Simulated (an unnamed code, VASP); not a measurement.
# SnTe in two plane-wave programs

Aim: how closely do two programs agree when they are given the same cell, functional and k mesh? The cell is taken from a series of runs on this material, whose earlier steps may have relaxed, scaled, displaced or heated it; both programs get it as it stands.

Calculated with the unnamed code; plane waves, with VASP 6.6.1 beside it; PBEsol.

## (1) The starting structure

It takes space group Fm-3m (No. 225, cubic). Conventional cell: a = 6.287 Å, b = 6.287 Å, c = 6.287 Å, α = 90.00°, β = 90.00°, γ = 90.00°. Nearest to Sn lie 6 Te at 3.14 Å. Nearest to Te lie 6 Sn at 3.14 Å. Farther neighbours and most contacts between anions are not listed.

Structure file:

```cif
data_structure
_symmetry_space_group_name_H-M 'Fm-3m'
_symmetry_Int_Tables_number 225
_cell_length_a 6.2873
_cell_length_b 6.2873
_cell_length_c 6.2873
_cell_angle_alpha 90.000
_cell_angle_beta 90.000
_cell_angle_gamma 90.000
_cell_volume 248.54
loop_
_atom_site_label
_atom_site_type_symbol
_atom_site_symmetry_multiplicity
_atom_site_Wyckoff_symbol
_atom_site_fract_x
_atom_site_fract_y
_atom_site_fract_z
_atom_site_occupancy
Sn1 Sn 4 a 0.00000 0.00000 0.00000 1
Te1 Te 4 b 0.00000 0.00000 0.50000 1
```

## (2) VASP: zone-centre phonons, PBEsol

Second derivatives magnify differences that forces hide, and they need a tight electronic threshold.

Lines of VASP's logs that name or quote its potential files are left out.

File INCAR:

```
SYSTEM = SnTe
PREC = Accurate
ENCUT = 500
EDIFF = 1E-08
NELM = 120
ISMEAR = 0
SIGMA = 0.01
LREAL = .FALSE.
ALGO = Normal
GGA = PS
NBANDS = 49
LORBIT = 11
LWAVE = .FALSE.
LCHARG = .FALSE.
ISIF = 2
ISYM = 2
IBRION = 8
LASPH = .TRUE.
GGA_COMPAT = .FALSE.
EFERMI = MIDGAP
KPAR = 2
```

File POSCAR:

```
SnTe
1.0
    6.2873208249      0.0000000000      0.0000000000
    0.0000000000      6.2873208249      0.0000000000
    0.0000000000      0.0000000000      6.2873208249
Sn Te
4 4
Direct
    0.0000000000      0.0000000000      0.0000000000
    0.5000000000      0.5000000000      0.0000000000
    0.5000000000      0.0000000000      0.5000000000
    0.0000000000      0.5000000000      0.5000000000
    0.5000000000      0.5000000000      0.5000000000
    0.0000000000      0.0000000000      0.5000000000
    0.0000000000      0.5000000000      0.0000000000
    0.5000000000      0.0000000000      0.0000000000
```

File KPOINTS:

```
Points of the shifted mesh
216
Reciprocal
 0.0833333333  0.0833333333  0.0833333333 1
 0.0833333333  0.0833333333  0.2500000000 1
 0.0833333333  0.0833333333  0.4166666667 1
 0.0833333333  0.0833333333  0.5833333333 1
 0.0833333333  0.0833333333  0.7500000000 1
 0.0833333333  0.0833333333  0.9166666667 1
 0.0833333333  0.2500000000  0.0833333333 1
 0.0833333333  0.2500000000  0.2500000000 1
 0.0833333333  0.2500000000  0.4166666667 1
 0.0833333333  0.2500000000  0.5833333333 1
 0.0833333333  0.2500000000  0.7500000000 1
 0.0833333333  0.2500000000  0.9166666667 1
 0.0833333333  0.4166666667  0.0833333333 1
 0.0833333333  0.4166666667  0.2500000000 1
 0.0833333333  0.4166666667  0.4166666667 1
 0.0833333333  0.4166666667  0.5833333333 1
 0.0833333333  0.4166666667  0.7500000000 1
 0.0833333333  0.4166666667  0.9166666667 1
 0.0833333333  0.5833333333  0.0833333333 1
 0.0833333333  0.5833333333  0.2500000000 1
 0.0833333333  0.5833333333  0.4166666667 1
 0.0833333333  0.5833333333  0.5833333333 1
 0.0833333333  0.5833333333  0.7500000000 1
 0.0833333333  0.5833333333  0.9166666667 1
 0.0833333333  0.7500000000  0.0833333333 1
 0.0833333333  0.7500000000  0.2500000000 1
 0.0833333333  0.7500000000  0.4166666667 1
 0.0833333333  0.7500000000  0.5833333333 1
 0.0833333333  0.7500000000  0.7500000000 1
 0.0833333333  0.7500000000  0.9166666667 1
 0.0833333333  0.9166666667  0.0833333333 1
 0.0833333333  0.9166666667  0.2500000000 1
 0.0833333333  0.9166666667  0.4166666667 1
 0.0833333333  0.9166666667  0.5833333333 1
 0.0833333333  0.9166666667  0.7500000000 1
 0.0833333333  0.9166666667  0.9166666667 1
 0.2500000000  0.0833333333  0.0833333333 1
 0.2500000000  0.0833333333  0.2500000000 1
 0.2500000000  0.0833333333  0.4166666667 1
 0.2500000000  0.0833333333  0.5833333333 1
 0.2500000000  0.0833333333  0.7500000000 1
 0.2500000000  0.0833333333  0.9166666667 1
 0.2500000000  0.2500000000  0.0833333333 1
 0.2500000000  0.2500000000  0.2500000000 1
 0.2500000000  0.2500000000  0.4166666667 1
 0.2500000000  0.2500000000  0.5833333333 1
 0.2500000000  0.2500000000  0.7500000000 1
 0.2500000000  0.2500000000  0.9166666667 1
 0.2500000000  0.4166666667  0.0833333333 1
 0.2500000000  0.4166666667  0.2500000000 1
 0.2500000000  0.4166666667  0.4166666667 1
 0.2500000000  0.4166666667  0.5833333333 1
 0.2500000000  0.4166666667  0.7500000000 1
 0.2500000000  0.4166666667  0.9166666667 1
 0.2500000000  0.5833333333  0.0833333333 1
 0.2500000000  0.5833333333  0.2500000000 1
 0.2500000000  0.5833333333  0.4166666667 1
 0.2500000000  0.5833333333  0.5833333333 1
 0.2500000000  0.5833333333  0.7500000000 1
 0.2500000000  0.5833333333  0.9166666667 1
 0.2500000000  0.7500000000  0.0833333333 1
 0.2500000000  0.7500000000  0.2500000000 1
 0.2500000000  0.7500000000  0.4166666667 1
 0.2500000000  0.7500000000  0.5833333333 1
 0.2500000000  0.7500000000  0.7500000000 1
 0.2500000000  0.7500000000  0.9166666667 1
 0.2500000000  0.9166666667  0.0833333333 1
 0.2500000000  0.9166666667  0.2500000000 1
 0.2500000000  0.9166666667  0.4166666667 1
 0.2500000000  0.9166666667  0.5833333333 1
 0.2500000000  0.9166666667  0.7500000000 1
 0.2500000000  0.9166666667  0.9166666667 1
 0.4166666667  0.0833333333  0.0833333333 1
 0.4166666667  0.0833333333  0.2500000000 1
 0.4166666667  0.0833333333  0.4166666667 1
 0.4166666667  0.0833333333  0.5833333333 1
 0.4166666667  0.0833333333  0.7500000000 1
 0.4166666667  0.0833333333  0.9166666667 1
 0.4166666667  0.2500000000  0.0833333333 1
 0.4166666667  0.2500000000  0.2500000000 1
 0.4166666667  0.2500000000  0.4166666667 1
 0.4166666667  0.2500000000  0.5833333333 1
 0.4166666667  0.2500000000  0.7500000000 1
 0.4166666667  0.2500000000  0.9166666667 1
 0.4166666667  0.4166666667  0.0833333333 1
 0.4166666667  0.4166666667  0.2500000000 1
 0.4166666667  0.4166666667  0.4166666667 1
 0.4166666667  0.4166666667  0.5833333333 1
 0.4166666667  0.4166666667  0.7500000000 1
 0.4166666667  0.4166666667  0.9166666667 1
 0.4166666667  0.5833333333  0.0833333333 1
 0.4166666667  0.5833333333  0.2500000000 1
 0.4166666667  0.5833333333  0.4166666667 1
 0.4166666667  0.5833333333  0.5833333333 1
 0.4166666667  0.5833333333  0.7500000000 1
 0.4166666667  0.5833333333  0.9166666667 1
 0.4166666667  0.7500000000  0.0833333333 1
 0.4166666667  0.7500000000  0.2500000000 1
 0.4166666667  0.7500000000  0.4166666667 1
 0.4166666667  0.7500000000  0.5833333333 1
 0.4166666667  0.7500000000  0.7500000000 1
 0.4166666667  0.7500000000  0.9166666667 1
 0.4166666667  0.9166666667  0.0833333333 1
 0.4166666667  0.9166666667  0.2500000000 1
 0.4166666667  0.9166666667  0.4166666667 1
 0.4166666667  0.9166666667  0.5833333333 1
 0.4166666667  0.9166666667  0.7500000000 1
 0.4166666667  0.9166666667  0.9166666667 1
 0.5833333333  0.0833333333  0.0833333333 1
 0.5833333333  0.0833333333  0.2500000000 1
 0.5833333333  0.0833333333  0.4166666667 1
 0.5833333333  0.0833333333  0.5833333333 1
 0.5833333333  0.0833333333  0.7500000000 1
 0.5833333333  0.0833333333  0.9166666667 1
 0.5833333333  0.2500000000  0.0833333333 1
 0.5833333333  0.2500000000  0.2500000000 1
 0.5833333333  0.2500000000  0.4166666667 1
 0.5833333333  0.2500000000  0.5833333333 1
 0.5833333333  0.2500000000  0.7500000000 1
 0.5833333333  0.2500000000  0.9166666667 1
 0.5833333333  0.4166666667  0.0833333333 1
 0.5833333333  0.4166666667  0.2500000000 1
 0.5833333333  0.4166666667  0.4166666667 1
 0.5833333333  0.4166666667  0.5833333333 1
 0.5833333333  0.4166666667  0.7500000000 1
 0.5833333333  0.4166666667  0.9166666667 1
 0.5833333333  0.5833333333  0.0833333333 1
 0.5833333333  0.5833333333  0.2500000000 1
 0.5833333333  0.5833333333  0.4166666667 1
 0.5833333333  0.5833333333  0.5833333333 1
 0.5833333333  0.5833333333  0.7500000000 1
 0.5833333333  0.5833333333  0.9166666667 1
 0.5833333333  0.7500000000  0.0833333333 1
 0.5833333333  0.7500000000  0.2500000000 1
 0.5833333333  0.7500000000  0.4166666667 1
 0.5833333333  0.7500000000  0.5833333333 1
 0.5833333333  0.7500000000  0.7500000000 1
 0.5833333333  0.7500000000  0.9166666667 1
 0.5833333333  0.9166666667  0.0833333333 1
 0.5833333333  0.9166666667  0.2500000000 1
 0.5833333333  0.9166666667  0.4166666667 1
 0.5833333333  0.9166666667  0.5833333333 1
 0.5833333333  0.9166666667  0.7500000000 1
 0.5833333333  0.9166666667  0.9166666667 1
 0.7500000000  0.0833333333  0.0833333333 1
 0.7500000000  0.0833333333  0.2500000000 1
 0.7500000000  0.0833333333  0.4166666667 1
 0.7500000000  0.0833333333  0.5833333333 1
 0.7500000000  0.0833333333  0.7500000000 1
 0.7500000000  0.0833333333  0.9166666667 1
 0.7500000000  0.2500000000  0.0833333333 1
 0.7500000000  0.2500000000  0.2500000000 1
 0.7500000000  0.2500000000  0.4166666667 1
 0.7500000000  0.2500000000  0.5833333333 1
 0.7500000000  0.2500000000  0.7500000000 1
 0.7500000000  0.2500000000  0.9166666667 1
 0.7500000000  0.4166666667  0.0833333333 1
 0.7500000000  0.4166666667  0.2500000000 1
 0.7500000000  0.4166666667  0.4166666667 1
 0.7500000000  0.4166666667  0.5833333333 1
 0.7500000000  0.4166666667  0.7500000000 1
 0.7500000000  0.4166666667  0.9166666667 1
 0.7500000000  0.5833333333  0.0833333333 1
 0.7500000000  0.5833333333  0.2500000000 1
 0.7500000000  0.5833333333  0.4166666667 1
 0.7500000000  0.5833333333  0.5833333333 1
 0.7500000000  0.5833333333  0.7500000000 1
 0.7500000000  0.5833333333  0.9166666667 1
 0.7500000000  0.7500000000  0.0833333333 1
 0.7500000000  0.7500000000  0.2500000000 1
 0.7500000000  0.7500000000  0.4166666667 1
 0.7500000000  0.7500000000  0.5833333333 1
 0.7500000000  0.7500000000  0.7500000000 1
 0.7500000000  0.7500000000  0.9166666667 1
 0.7500000000  0.9166666667  0.0833333333 1
 0.7500000000  0.9166666667  0.2500000000 1
 0.7500000000  0.9166666667  0.4166666667 1
 0.7500000000  0.9166666667  0.5833333333 1
 0.7500000000  0.9166666667  0.7500000000 1
 0.7500000000  0.9166666667  0.9166666667 1
 0.9166666667  0.0833333333  0.0833333333 1
 0.9166666667  0.0833333333  0.2500000000 1
 0.9166666667  0.0833333333  0.4166666667 1
 0.9166666667  0.0833333333  0.5833333333 1
 0.9166666667  0.0833333333  0.7500000000 1
 0.9166666667  0.0833333333  0.9166666667 1
 0.9166666667  0.2500000000  0.0833333333 1
 0.9166666667  0.2500000000  0.2500000000 1
 0.9166666667  0.2500000000  0.4166666667 1
 0.9166666667  0.2500000000  0.5833333333 1
 0.9166666667  0.2500000000  0.7500000000 1
 0.9166666667  0.2500000000  0.9166666667 1
 0.9166666667  0.4166666667  0.0833333333 1
 0.9166666667  0.4166666667  0.2500000000 1
 0.9166666667  0.4166666667  0.4166666667 1
 0.9166666667  0.4166666667  0.5833333333 1
 0.9166666667  0.4166666667  0.7500000000 1
 0.9166666667  0.4166666667  0.9166666667 1
 0.9166666667  0.5833333333  0.0833333333 1
 0.9166666667  0.5833333333  0.2500000000 1
 0.9166666667  0.5833333333  0.4166666667 1
 0.9166666667  0.5833333333  0.5833333333 1
 0.9166666667  0.5833333333  0.7500000000 1
 0.9166666667  0.5833333333  0.9166666667 1
 0.9166666667  0.7500000000  0.0833333333 1
 0.9166666667  0.7500000000  0.2500000000 1
 0.9166666667  0.7500000000  0.4166666667 1
 0.9166666667  0.7500000000  0.5833333333 1
 0.9166666667  0.7500000000  0.7500000000 1
 0.9166666667  0.7500000000  0.9166666667 1
 0.9166666667  0.9166666667  0.0833333333 1
 0.9166666667  0.9166666667  0.2500000000 1
 0.9166666667  0.9166666667  0.4166666667 1
 0.9166666667  0.9166666667  0.5833333333 1
 0.9166666667  0.9166666667  0.7500000000 1
 0.9166666667  0.9166666667  0.9166666667 1
```

The projector-augmented-wave data sets are Sn_d and Te (PBE family, release 64).

Launch:

```console
$ mpirun -np 2 vasp_std
```

Numbers of over 12 decimals in the logs are rounded to 6 here.

Output:

```text
[banner, memory and clock lines left out]
running    2 mpi-ranks, on    1 nodes
 distrk:  each k-point on    1 cores,    2 groups
 distr:  one band on    1 cores,    1 groups

 POSCAR found type information on POSCAR SnTe
 POSCAR found :  2 types and       8 ions
|                                                                             |
|               ----> ADVICE to this user running VASP <----                  |
|                                                                             |
|     You enforced a specific xc type in the INCAR file but a different       |
|     [... a line on the potential file left out ...]
|     I HOPE YOU KNOW WHAT YOU ARE DOING!                                     |
|                                                                             |

 LDA part: xc-table for (Slater+PW92), standard interpolation
 POSCAR, INCAR and KPOINTS ok, starting setup
 FFT: planning ... GRIDC
 FFT: planning ... GRID_SOFT
 FFT: planning ... GRID
 WAVECAR not read
 entering main loop
       N       E                     dE             d eps       ncg     rms          rms(c)
DAV:   1     0.793234916249E+03    0.79323E+03   -0.34826E+04 22152   0.190E+03
DAV:   2     0.949812902539E+02   -0.69825E+03   -0.67912E+03 21248   0.542E+02
DAV:   3    -0.254336761399E+02   -0.12041E+03   -0.11485E+03 24943   0.188E+02
DAV:   4    -0.332483199090E+02   -0.78146E+01   -0.76580E+01 25201   0.478E+01
DAV:   5    -0.335696163351E+02   -0.32130E+00   -0.32047E+00 29938   0.101E+01    0.933E+00
DAV:   6    -0.333678267617E+02    0.20179E+00   -0.44522E-01 27949   0.380E+00    0.615E+00
DAV:   7    -0.333673602485E+02    0.46651E-03   -0.25090E-01 26784   0.213E+00    0.662E-01
DAV:   8    -0.333586815418E+02    0.86787E-02   -0.48955E-02 25449   0.125E+00    0.595E-01
DAV:   9    -0.333596386308E+02   -0.95709E-03   -0.36260E-03 26453   0.326E-01    0.354E-01
DAV:  10    -0.333592389633E+02    0.39967E-03   -0.95393E-04 28291   0.207E-01    0.125E-01
DAV:  11    -0.333592474849E+02   -0.85216E-05   -0.15777E-04 26624   0.490E-02    0.701E-02
DAV:  12    -0.333592455287E+02    0.19562E-05   -0.78832E-06 27873   0.183E-02    0.485E-02
DAV:  13    -0.333592464385E+02   -0.90979E-06   -0.20639E-06 25437   0.708E-03    0.285E-03
DAV:  14    -0.333592466521E+02   -0.21363E-06   -0.26415E-07 21180   0.181E-03    0.936E-04
DAV:  15    -0.333592465637E+02    0.88407E-07   -0.13615E-07 26637   0.235E-03    0.201E-03
DAV:  16    -0.333592466614E+02   -0.97700E-07   -0.14037E-08 15841   0.459E-04    0.104E-04
DAV:  17    -0.333592466615E+02   -0.12187E-09   -0.65772E-10 13215   0.182E-04
   1 F= -.33359247E+02 E0= -.33359247E+02  d E =0.000000E+00
 Linear response reoptimize wavefunctions to high precision
DAV:   1    -0.333592466593E+02    0.22792E-08   -0.19432E-10 13394   0.129E-04
DAV:   2    -0.333592466593E+02   -0.49113E-10   -0.46465E-11 12971   0.798E-05
 Linear response DOF=           2
 Linear response progress:
  Degree of freedom:   1/  2
       N       E                     dE             d eps       ncg     rms          rms(c)
RMM:   1    -0.220177231575E+00   -0.22018E+00    0.30320E-01 26769   0.677E+00
RMM:   2    -0.225432354522E+00   -0.52551E-02   -0.14884E-02 37201   0.583E-01    0.940E-02
RMM:   3    -0.225350315811E+00    0.82039E-04   -0.11037E-03 40659   0.172E-01    0.542E-02
RMM:   4    -0.225135687329E+00    0.21463E-03   -0.97301E-05 41957   0.505E-02    0.144E-02
RMM:   5    -0.225111863842E+00    0.23823E-04   -0.11622E-05 41464   0.161E-02    0.358E-03
RMM:   6    -0.225119178170E+00   -0.73143E-05   -0.21809E-06 41832   0.517E-03    0.149E-03
RMM:   7    -0.225123849415E+00   -0.46712E-05   -0.14055E-06 42012   0.217E-03    0.768E-04
RMM:   8    -0.225121174305E+00    0.26751E-05   -0.44471E-07 39931   0.105E-03    0.117E-04
RMM:   9    -0.225121358702E+00   -0.18440E-06   -0.10868E-07 42886   0.532E-04    0.129E-04
RMM:  10    -0.225121442091E+00   -0.83389E-07    0.83702E-08 43104   0.310E-04    0.813E-05
RMM:  11    -0.225121321163E+00    0.12093E-06    0.16373E-08 42773   0.214E-04    0.430E-05
RMM:  12    -0.225121296679E+00    0.24485E-07   -0.59116E-09 43791   0.166E-04    0.470E-06
RMM:  13    -0.225121297665E+00   -0.98620E-09    0.77303E-09 44892   0.141E-04    0.131E-05
 first order change of Fermi-energy   0.13730E-08
 force on displaced ion       1 direction 1 :  -0.906  -0.000   0.000
 Linear response progress:
  Degree of freedom:   2/  2
       N       E                     dE             d eps       ncg     rms          rms(c)
RMM:   1    -0.539848582048E-01   -0.53985E-01    0.71110E-02 41921   0.577E-01
RMM:   2    -0.536149666159E-01    0.36989E-03   -0.26745E-03 39712   0.148E-01    0.552E-02
RMM:   3    -0.537464096781E-01   -0.13144E-03   -0.22986E-04 41102   0.418E-02    0.432E-02
RMM:   4    -0.538985034301E-01   -0.15209E-03   -0.24882E-05 39854   0.173E-02    0.709E-03
RMM:   5    -0.539185681203E-01   -0.20065E-04   -0.23312E-06 42327   0.466E-03    0.290E-03
RMM:   6    -0.539168302907E-01    0.17378E-05   -0.15977E-07 41112   0.136E-03    0.461E-04
RMM:   7    -0.539168703077E-01   -0.40017E-07   -0.81961E-08 42680   0.357E-04    0.154E-04
RMM:   8    -0.539168339877E-01    0.36320E-07   -0.27298E-08 42437   0.164E-04    0.350E-05
RMM:   9    -0.539168337754E-01    0.21234E-09    0.20391E-07 44108   0.951E-05    0.117E-05
RMM:  10    -0.539168631954E-01   -0.29420E-07    0.14819E-07 43915   0.760E-05    0.604E-06
RMM:  11    -0.539168632316E-01   -0.36182E-10    0.28924E-08 42936   0.702E-05    0.183E-06
 first order change of Fermi-energy   0.64257E-06
 force on displaced ion       5 direction 1 :  -1.991   0.000   0.000
 Linear response finished
```

(Part 1 of 2 ends here.)

[Lines on the potential files, build, host, timing and source positions are cut from VASP's logs without a mark.]

[Logs are printed without paths, hosts, clocks, repeated set-up lines and the standing remarks that a program may print on its own settings, such as how far it seeks lower states.]

[Hosts, paths, dates, database ids (printed as entryN), source tags and the programs' standing remarks are cut or masked in the printed files.]

[VASP runs that did not converge can be left out without a line of their own.]
